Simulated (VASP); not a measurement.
# Ge5Br in VASP: further runs

Runs on Ge5Br. Level: PBE+D3(BJ). Tasks: relaxation of the atoms.

Program: VASP 6.6.1. These are calculated values, not measurements. Logs are shortened: lines on timing, memory, paths and dates and some standing lists are left out, and cuts for length are marked.

### Step 1. Starting point

The cell holds a slab with vacuum, 12 atoms: a = 4.033 Å, b = 4.033 Å, c = 32.675 Å, α = 90.00°, β = 90.00°, γ = 120.00°.

The cell was built by a generator and needn't be a form met in nature.

### Step 2. Relaxation of the atoms, PBE+D3(BJ)

INCAR reads:

```
PREC = Accurate
ENCUT = 520
EDIFF = 1E-7
ISMEAR = 0
SIGMA = 0.03
LREAL = False
LASPH = True
NELM = 120
ALGO = Normal
ISIF = 2
LWAVE = False
LCHARG = False
LDIPOL = True
IDIPOL = 3
DIPOL = 0.5 0.5 0.500
GGA = PE
IVDW = 12
IBRION = 2
NSW = 90
EDIFFG = -0.01
KPAR = 4
```

KPOINTS reads:

```
Automatic mesh
0
Gamma
  7 7 1
```

POSCAR reads:

```
Ge5Br
1.0
    4.0330683600      0.0000000000      0.0000000000
   -2.0165342300      3.4927396400      0.0000000000
    0.0000000000      0.0000000000     32.6751571600
Ge Br
10 2
Direct
    0.0000000000      0.0000000000      0.2858440700
    0.6666670000      0.3333330000      0.3110378000
    0.6666670000      0.3333330000      0.3866251400
    0.3333330000      0.6666670000      0.4118188700
    0.3333330000      0.6666670000      0.4874031300
    1.0000000000      0.0000000000      0.5125968700
    0.0000000000      0.0000000000      0.5881842000
    0.6666670000      0.3333330000      0.6133779300
    0.6666670000      0.3333330000      0.6889622000
    0.3333330000      0.6666670000      0.7141559300
    0.3333330000      0.6666670000      0.7857699700
    0.0000000000      0.0000000000      0.2142300300
```

Potentials or basis: VASP PAW PBE potentials, release 64 (Ge_d, Br).

Started as:

```console
> cat potpaw_PBE.64/Ge_d/POTCAR potpaw_PBE.64/Br/POTCAR > POTCAR
> mpirun -np 4 vasp_std > vasp.out
```

OUTCAR:

```text
PREC = Accurate
   ENCUT = 520
   EDIFF = 1E-7
   ISMEAR = 0
   LREAL = False
   LASPH = True
   NELM = 120
   ISIF = 2
   GGA = PE
   IVDW = 12
   IBRION = 2
   NSW = 90
   EDIFFG = -0.01
 IVDW          = 12

 ion  position               nearest neighbor table
   1  0.000  0.000  0.286-  12 2.34   2 2.47   2 2.47   2 2.47
   2  0.667  0.333  0.311-   1 2.47   1 2.47   1 2.47   3 2.47
   3  0.667  0.333  0.387-   4 2.47   4 2.47   4 2.47   2 2.47
   4  0.333  0.667  0.412-   3 2.47   3 2.47   5 2.47   3 2.47
   5  0.333  0.667  0.487-   6 2.47   4 2.47   6 2.47   6 2.47
   6  0.000  0.000  0.513-   5 2.47   5 2.47   5 2.47   7 2.47
   7  0.000  0.000  0.588-   8 2.47   8 2.47   8 2.47   6 2.47
   8  0.667  0.333  0.613-   7 2.47   9 2.47   7 2.47   7 2.47
   9  0.667  0.333  0.689-  10 2.47  10 2.47   8 2.47  10 2.47
  10  0.333  0.667  0.714-  11 2.34   9 2.47   9 2.47   9 2.47
  11  0.333  0.667  0.786-  10 2.34
  12  0.000  0.000  0.214-   1 2.34

  LATTYP: Found a hexagonal cell.
 ALAT       =     4.0330683600
 C/A-ratio  =     8.1018108902

  Lattice vectors:

 A1 = (   4.0330683600,   0.0000000000,   0.0000000000)
 A2 = (  -2.0165342300,   3.4927396400,   0.0000000000)
 A3 = (   0.0000000000,   0.0000000000,  32.6751571600)

Analysis of symmetry for initial positions (statically):
=====================================================================
 Subroutine PRICEL returns:
 Original cell was already a primitive cell.

 Routine SETGRP: Setting up the symmetry group for a
 hexagonal supercell.

 Subroutine GETGRP returns: Found 12 space group operations
 (whereof  6 operations were pure point group operations)
 out of a pool of 24 trial point group operations.

The static configuration has the point symmetry C_3v.
 The point group associated with its full space group is D_3d.

Analysis of symmetry for dynamics (positions and initial velocities):
=====================================================================
 Subroutine PRICEL returns:
 Original cell was already a primitive cell.

 Routine SETGRP: Setting up the symmetry group for a
 hexagonal supercell.

 Subroutine GETGRP returns: Found 12 space group operations
 (whereof  6 operations were pure point group operations)
 out of a pool of 24 trial point group operations.

The dynamic configuration has the point symmetry C_3v.
 The point group associated with its full space group is D_3d.

 Subroutine INISYM returns: Found 12 space group operations
 (whereof  6 operations are pure point group operations),
 and found     1 'primitive' translations

----------------------------------------------------------------------------------------

                                     Primitive cell

  volume of cell :     460.2772

  direct lattice vectors                    reciprocal lattice vectors
     4.033068360  0.000000000  0.000000000     0.247950174  0.143154104  0.000000000
    -2.016534230  3.492739640  0.000000000     0.000000000  0.286308200  0.000000000
     0.000000000  0.000000000 32.675157160     0.000000000  0.000000000  0.030604290

  length of vectors
     4.033068360  4.033068372 32.675157160     0.286308201  0.286308200  0.030604290

  position of ions in fractional coordinates (direct lattice)
     0.000000000  0.000000000  0.285844070
     0.666667000  0.333333000  0.311037800
     0.666667000  0.333333000  0.386625140
     0.333333000  0.666667000  0.411818870
     0.333333000  0.666667000  0.487403130
     0.000000000  0.000000000  0.512596870
     0.000000000  0.000000000  0.588184200
     0.666667000  0.333333000  0.613377930
     0.666667000  0.333333000  0.688962200
     0.333333000  0.666667000  0.714155930
     0.333333000  0.666667000  0.785769970
     0.000000000  0.000000000  0.214230030

  ion indices of the primitive-cell ions
   primitive index   ion index
                 1           1
                 2           2
                 3           3
                 4           4
                 5           5
                 6           6
                 7           7
                 8           8
                 9           9
                10          10
                11          11
                12          12

----------------------------------------------------------------------------------------

 KPOINTS: Automatic mesh

Automatic generation of k-mesh.
 Grid dimensions read from file:
 generate k-points for:    7    7    1

 Generating k-lattice:

  Cartesian coordinates                     Fractional coordinates (reciprocal lattice)
     0.035421453  0.020450586  0.000000000     0.142857143  0.000000000  0.000000000
     0.000000000  0.040901171  0.000000000     0.000000000  0.142857143  0.000000000
     0.000000000  0.000000000  0.030604290     0.000000000  0.000000000  1.000000000

  Length of vectors
     0.040901172  0.040901171  0.030604290

  Shift w.r.t. Gamma in fractional coordinates (k-lattice)
     0.000000000  0.000000000  0.000000000

 Subroutine IBZKPT returns following result:
 ===========================================

 Found      8 irreducible k-points:

 Following reciprocal coordinates:
            Coordinates               Weight
  0.000000  0.000000  0.000000      1.000000
  0.142857  0.000000  0.000000      6.000000
  0.285714  0.000000  0.000000      6.000000
  0.428571  0.000000  0.000000      6.000000
  0.142857  0.142857  0.000000      6.000000
  0.285714  0.142857  0.000000     12.000000
  0.428571  0.142857  0.000000      6.000000
  0.285714  0.285714  0.000000      6.000000
   k-points           NKPTS =      8   k-points in BZ     NKDIM =      8   number of bands    NBANDS=     92
   number of dos      NEDOS =    301   number of ions     NIONS =     12
   total plane-waves  NPLWV = 225000
   dimension x,y,z NGX =    30 NGY =   30 NGZ =  250
   dimension x,y,z NGXF=    60 NGYF=   60 NGZF=  500
   ions per type =              10   2
   NGX,Y,Z   is equivalent  to a cutoff of  12.37, 12.37, 12.72 a.u.
   NGXF,Y,Z  is equivalent  to a cutoff of  24.73, 24.73, 25.44 a.u.
 SYSTEM =  unknown system
   PREC   = accura    normal or accurate (medium, high low for compatibility)
   ISTART =      0    job   : 0-new  1-cont  2-samecut
   ICHARG =      2    charge: 1-file 2-atom 10-const
   ISPIN  =      1    spin polarized calculation?
   LNONCOLLINEAR =      F non collinear calculations
   LSORBIT =      F    spin-orbit coupling
   LASPH  =      T    aspherical Exc in radial PAW
   ENCUT  =  520.0 eV  38.22 Ry    6.18 a.u.   7.50  7.50 60.75*2*pi/ulx,y,z
   NELM   =    120;   NELMIN=  2; NELMDL= -5     # of ELM steps
   EDIFF  = 0.1E-06   stopping-criterion for ELM
   LREAL  =      F    real-space projection
   EDIFFG = -.1E-01   stopping-criterion for IOM
   NSW    =     90    number of steps for IOM
   IBRION =      2    ionic relax: 0-MD 1-quasi-New 2-CG
   NFREE  =      1    steps in history (QN), initial steepest desc. (CG)
   ISIF   =      2    stress and relaxation
   ISYM   =      2    0-nonsym 1-usesym 2-fastsym
   POTIM  = 0.5000    time-step for ionic-motion
   TEBEG  =    0.0;   TEEND  =   0.0 temperature during run
   PSTRESS=    0.0 pullay stress
   NELECT =     154.0000    total number of electrons
   NUPDOWN=      -1.0000    fix difference up-down
   EMIN   =  10.00;   EMAX   =-10.00  energy-range for DOS
   EFERMI =   0.00;   METHOD = LEGACY
   ISMEAR =     0;   SIGMA  =   0.03  broadening in eV -4-tet -1-fermi 0-gaus
   EFERMI_NEDOS =   21; number of points for ismear=-14 and -15
   IALGO  =     38    algorithm
   IMIX   =      4    mixing-type and parameters
     AMIX     =   0.40;   BMIX     =  1.00
     AMIX_MAG =   1.60;   BMIX_MAG =  1.00
  volume/ion in A,a.u.               =      38.36       258.84
  Fermi-wavevector in a.u.,A,eV,Ry     =   1.136515  2.147702 17.574193  1.291667
  Thomas-Fermi vector in A             =   2.273220
   LORBIT       =      0    0 simple, 1 ext, 2 COOP (PROOUT), +10 PAW based schemes
   GGA     = PE    functional components
   LHFCALC =     F    Hartree Fock is set to
   AEXX    =    0.0000 exact exchange contribution
   IVDW    =    12    specifies the selected vdW correction
   LEPSILON=     F    determine dielectric tensor
   LRPA    =     F    only Hartree local field effects (RPA)
 conjugate gradient relaxation of ions
 non-spin polarized calculation
 Gauss-broadening in eV      SIGMA  =   0.03
  energy-cutoff  :      520.00
  volume of cell :      460.28
 maximum number of plane-waves:     12453
 NGX is ok and might be reduce to    30
   NGX = 15   NGY = 15   NGZ =121

--------------------------------------- Ionic step        1  -------------------------------------------

 number of electron     154.0000030 magnetization

 Free energy of the ion-electron system (eV)
  ---------------------------------------------------
  ext. energy  EPLUGINS =         0.00000000
  ---------------------------------------------------
  free energy    TOTEN  =       -49.78533874 eV

  energy without entropy =      -49.78446737  energy(sigma->0) =      -49.78490306

------------------------ aborting loop because EDIFF is reached ----------------------------------------

 Edisp (eV)   -3.06252

 E8    (eV) :    -1.3745

  FORCE on cell =-STRESS in cart. coord.  units (eV):
  Direction    XX          YY          ZZ          XY          YZ          ZX
  --------------------------------------------------------------------------------------
  -------------------------------------------------------------------------------------
  Total       0.62108     0.62108    -1.48964    -0.00000     0.00000    -0.00000
  in kB       2.16190     2.16190    -5.18528    -0.00000     0.00000    -0.00000
  external pressure =       -0.29 kB  Pullay stress =        0.00 kB
[... 127 lines left out ...]
  FREE ENERGIE OF THE ION-ELECTRON SYSTEM (eV)
  ---------------------------------------------------
  free  energy   TOTEN  =       -52.8543184720 eV

  energy  without entropy=      -52.8537987676  energy(sigma->0) =      -52.85405862

[... ionic steps 4 to 23 ...]

--------------------------------------- Ionic step       24  -------------------------------------------

 number of electron     154.0000023 magnetization

------------------------ aborting loop because EDIFF is reached ----------------------------------------

 Edisp (eV)   -3.07638

 E8    (eV) :    -1.3810
[... 41 lines left out ...]
--------------------------------------- Ionic step       25  -------------------------------------------

 number of electron     154.0000023 magnetization

------------------------ aborting loop because EDIFF is reached ----------------------------------------

 vacuum level on the upper side and lower side of the slab       (xc-potential included)        -0.012         0.003

 Edisp (eV)   -3.07674

 E8    (eV) :    -1.3812

  FORCE on cell =-STRESS in cart. coord.  units (eV):
  Direction    XX          YY          ZZ          XY          YZ          ZX
  --------------------------------------------------------------------------------------
  -------------------------------------------------------------------------------------
  Total       0.79941     0.79941    -0.01581    -0.00000     0.00000     0.00000
  in kB       2.78265     2.78265    -0.05503    -0.00000     0.00000     0.00000
  external pressure =        1.84 kB  Pullay stress =        0.00 kB
[... 31 lines left out ...]
  energy  without entropy=      -52.8576509561  energy(sigma->0) =      -52.85769893

--------------------------------------- Ionic step       26  -------------------------------------------

 number of electron     154.0000023 magnetization

 dipolmoment           0.000000      0.000000     -0.001118 electrons x Angstroem

 Free energy of the ion-electron system (eV)
  ---------------------------------------------------
  ext. energy  EPLUGINS =         0.00000000
  ---------------------------------------------------
  free energy    TOTEN  =       -49.78103936 eV

  energy without entropy =      -49.78094075  energy(sigma->0) =      -49.78099006

 E-fermi :   0.5651     XC(G=0):  -6.3722

 val. band max:        0.5168302019   @ k =   0.0000   0.0000   0.0000
 cond. band min:       0.6075258601   @ k =   0.0000   0.0000   0.0000
 fundamental gap:      0.0906956581
 Fermi energy:         0.5651233660

 k-point     1 :       0.0000    0.0000    0.0000
  band No.  band energies     occupation
      1     -24.3991      2.00000
      2     -24.3897      2.00000
      3     -24.3897      2.00000
      4     -24.3848      2.00000
      5     -24.3753      2.00000
      6     -24.3753      2.00000
[... 725 lines left out ...]
     88       5.5117      0.00000
     89       5.5631      0.00000
 [bands above 89 left out]

------------------------ aborting loop because EDIFF is reached ----------------------------------------

 vacuum level on the upper side and lower side of the slab       (xc-potential included)        -0.043        -0.030

 Edisp (eV)   -3.07672

 E8    (eV) :    -1.3812

  FORCE on cell =-STRESS in cart. coord.  units (eV):
  Direction    XX          YY          ZZ          XY          YZ          ZX
  --------------------------------------------------------------------------------------
  -------------------------------------------------------------------------------------
  Total       0.79207     0.79207    -0.03427    -0.00000     0.00000     0.00000
  in kB       2.75710     2.75710    -0.11931    -0.00000     0.00000     0.00000
  external pressure =        1.80 kB  Pullay stress =        0.00 kB
[... 27 lines left out ...]
  FREE ENERGIE OF THE ION-ELECTRON SYSTEM (eV)
  ---------------------------------------------------
  free  energy   TOTEN  =       -52.8577612849 eV

  energy  without entropy=      -52.8576626778  energy(sigma->0) =      -52.85771198

 reached required accuracy - stopping structural energy minimisation

 vacuum level on the upper side and lower side of the slab         5.902         5.916
```

It took 38 min on 4 MPI ranks of Intel Xeon Platinum 8488C (Sapphire Rapids), shared host; peak memory 0.71 GiB.

What came out:

```
Free energy                  : -52.8578 eV
Energy gained by relaxing    : 0.8 meV/atom
Ionic steps                  : 26
Largest force after relaxing : 0.006 eV/Å
Band gap on the k mesh       : 0.09 eV, direct
Dispersion energy per atom   : -0.256 eV
```

Forces on the atoms (eV/Å):
```
Ge   0.000  0.000 -0.003
Ge   0.000  0.000  0.002
Ge   0.000  0.000  0.003
Ge   0.000  0.000  0.003
Ge   0.000  0.000  0.001
Ge   0.000  0.000 -0.001
Ge   0.000  0.000 -0.003
Ge   0.000  0.000 -0.003
Ge   0.000  0.000 -0.002
Ge   0.000  0.000  0.003
Br   0.000  0.000  0.006
Br   0.000  0.000 -0.006
```

Step by step:
| step | energy change (eV) | largest force (eV/Å) | pressure (GPa) |
| --- | --- | --- | --- |
| 1 | 0.0000 | 0.2025 | -0.03 |
| 2 | -0.0053 | 0.0812 | 0.01 |
| 3 | -0.0065 | 0.0923 | 0.04 |
| 4 | -0.0077 | 0.0364 | 0.04 |
| 5 | -0.0079 | 0.0541 | 0.04 |
| 6 | -0.0084 | 0.0220 | 0.06 |
| 7 | -0.0085 | 0.0330 | 0.07 |
| 8 | -0.0087 | 0.0163 | 0.08 |
| 9 | -0.0088 | 0.0182 | 0.08 |
| 10 | -0.0088 | 0.0227 | 0.08 |
| 11 | -0.0089 | 0.0167 | 0.09 |
| 12 | -0.0092 | 0.0348 | 0.11 |
| 13 | -0.0092 | 0.0764 | 0.16 |
| 14 | -0.0093 | 0.0511 | 0.13 |
| 15 | -0.0094 | 0.0473 | 0.13 |
| 16 | -0.0095 | 0.0373 | 0.14 |
| 17 | -0.0097 | 0.0165 | 0.15 |
| 18 | -0.0098 | 0.0314 | 0.18 |
| 19 | -0.0098 | 0.0203 | 0.16 |
| 20 | -0.0098 | 0.0226 | 0.17 |
| 21 | -0.0098 | 0.0218 | 0.16 |
| 22 | -0.0098 | 0.0218 | 0.17 |
| 23 | -0.0099 | 0.0165 | 0.17 |
| 24 | -0.0099 | 0.0131 | 0.18 |
| 25 | -0.0099 | 0.0118 | 0.18 |
| 26 | -0.0099 | 0.0064 | 0.18 |

Final structure:
```
Ge Br
1.0
     4.03307    0.00000    0.00000
    -2.01653    3.49274    0.00000
     0.00000    0.00000   32.67516
Ge Br
10 2
Direct
  0.00000 0.00000 0.28716
  0.66667 0.33333 0.31126
  0.66667 0.33333 0.38683
  0.33333 0.66667 0.41201
  0.33333 0.66667 0.48748
  0.00000 0.00000 0.51252
  0.00000 0.00000 0.58800
  0.66667 0.33333 0.61317
  0.66667 0.33333 0.68874
  0.33333 0.66667 0.71284
  0.33333 0.66667 0.78408
  0.00000 0.00000 0.21592
```

A hybrid or GW would open this gap; PBE tends to underestimate it.

### Step 3. Relaxation of the atoms, PBE+D3(BJ)

INCAR reads:

```
SYSTEM = Ge5Br
  PREC = Accurate
  ENCUT = 520
  EDIFF = 1E-6
  ISMEAR = 0
  SIGMA = 0.03
  LREAL = .FALSE.
  LASPH = .TRUE.
  NELM = 120
  ALGO = Normal
  ISIF = 2
  LWAVE = .FALSE.
  LCHARG = .FALSE.
  LDIPOL = .TRUE.
  IDIPOL = 3
  DIPOL = 0.5 0.5 0.500
  GGA = PE
  IVDW = 12
  IBRION = 2
  NSW = 90
  EDIFFG = -0.01
  KPAR = 4
```

KPOINTS reads:

```
Automatic mesh
0
G
  7 7 1
  0 0 0
```

POSCAR is that of step 2.

Potentials or basis: VASP PAW PBE potentials, release 64 (Ge_d, Br).

Started as:

```console
> cat potpaw_PBE.64/Ge_d/POTCAR potpaw_PBE.64/Br/POTCAR > POTCAR
> mpirun -np 4 vasp_std > vasp.out
```

Run time: 36 min. Hardware: 4 MPI ranks of Intel Xeon Platinum 8488C (Sapphire Rapids), shared host; peak memory 0.7 GiB.

Results (log left out):

```yaml
Free_energy: -52.8577 eV
Energy_gained_by_relaxing: 0.8 meV/atom
Ionic_steps: 37
Largest_force_after_relaxing: 0.010 eV/Å
Band_gap_on_the_k_mesh: 0.09 eV, direct
Dispersion_energy_per_atom: -0.256 eV
```

Forces on the atoms (eV/Å):
```
Ge   0.000  0.000  0.002
Ge   0.000  0.000 -0.007
Ge   0.000  0.000 -0.005
Ge   0.000  0.000 -0.001
Ge   0.000  0.000  0.001
Ge   0.000  0.000 -0.001
Ge   0.000  0.000  0.001
Ge   0.000  0.000  0.005
Ge   0.000  0.000  0.007
Ge   0.000  0.000 -0.002
Br   0.000  0.000 -0.010
Br   0.000  0.000  0.010
```

Step by step:
| step | energy change (eV) | largest force (eV/Å) | pressure (GPa) |
| --- | --- | --- | --- |
| 1 | 0.0000 | 0.2025 | -0.03 |
| 2 | -0.0053 | 0.0808 | 0.01 |
| 3 | -0.0065 | 0.0900 | 0.04 |
| 4 | -0.0077 | 0.0379 | 0.03 |
| 5 | -0.0080 | 0.0549 | 0.04 |
| 6 | -0.0085 | 0.0226 | 0.06 |
| 7 | -0.0085 | 0.0314 | 0.07 |
| 8 | -0.0085 | 0.0511 | 0.08 |
| 9 | -0.0085 | 0.0423 | 0.07 |
| 10 | -0.0085 | 0.0451 | 0.07 |
| 11 | -0.0088 | 0.0200 | 0.08 |
| 12 | -0.0088 | 0.0194 | 0.09 |
| 13 | -0.0088 | 0.0213 | 0.09 |
| 14 | -0.0089 | 0.0116 | 0.09 |
| 15 | -0.0090 | 0.0144 | 0.09 |
| 16 | -0.0090 | 0.0183 | 0.09 |
| 17 | -0.0091 | 0.0245 | 0.09 |
| 18 | -0.0092 | 0.0193 | 0.09 |
| 19 | -0.0093 | 0.0157 | 0.10 |
| 20 | -0.0093 | 0.0196 | 0.10 |
| 21 | -0.0094 | 0.0272 | 0.10 |
| 22 | -0.0094 | 0.0196 | 0.11 |
| 23 | -0.0096 | 0.0266 | 0.11 |
| 24 | -0.0095 | 0.0670 | 0.13 |
| 25 | -0.0096 | 0.0343 | 0.12 |
| 26 | -0.0097 | 0.0328 | 0.12 |
| 27 | -0.0097 | 0.0312 | 0.12 |
| 28 | -0.0097 | 0.0306 | 0.13 |
| 29 | -0.0098 | 0.0274 | 0.14 |
| 30 | -0.0098 | 0.0216 | 0.15 |
| 31 | -0.0098 | 0.0187 | 0.17 |
| 32 | -0.0098 | 0.0184 | 0.15 |
| 33 | -0.0099 | 0.0206 | 0.18 |
| 34 | -0.0099 | 0.0168 | 0.14 |
| 35 | -0.0099 | 0.0186 | 0.16 |
| 36 | -0.0099 | 0.0163 | 0.16 |
| 37 | -0.0099 | 0.0097 | 0.16 |

Final structure:
```cif
data_structure
_symmetry_space_group_name_H-M 'P 1'
_symmetry_Int_Tables_number 1
_cell_length_a 4.0331
_cell_length_b 4.0331
_cell_length_c 32.6752
_cell_angle_alpha 90.000
_cell_angle_beta 90.000
_cell_angle_gamma 120.000
_cell_volume 460.28
loop_
_atom_site_label
_atom_site_type_symbol
_atom_site_fract_x
_atom_site_fract_y
_atom_site_fract_z
_atom_site_occupancy
Ge1 Ge 0.00000 0.00000 0.28706 1
Ge2 Ge 0.66667 0.33333 0.31126 1
Ge3 Ge 0.66667 0.33333 0.38687 1
Ge4 Ge 0.33333 0.66667 0.41204 1
Ge5 Ge 0.33333 0.66667 0.48749 1
Ge6 Ge 0.00000 0.00000 0.51251 1
Ge7 Ge 0.00000 0.00000 0.58796 1
Ge8 Ge 0.66667 0.33333 0.61313 1
Ge9 Ge 0.66667 0.33333 0.68874 1
Ge10 Ge 0.33333 0.66667 0.71294 1
Br1 Br 0.33333 0.66667 0.78421 1
Br2 Br 0.00000 0.00000 0.21579 1
```

Levels at points of the mesh, in eV from the valence-band top:
```csv
k point,band 73,band 74,band 75,band 76,band 77,band 78,band 79,band 80,band 81,band 82
"(0.00, 0.00, 0.00)",-0.58,-0.19,-0.19,0.00,0.00,0.09,0.17,0.34,0.61,0.82
```

PBE gaps usually lie below the measured ones, often by a third to a half.
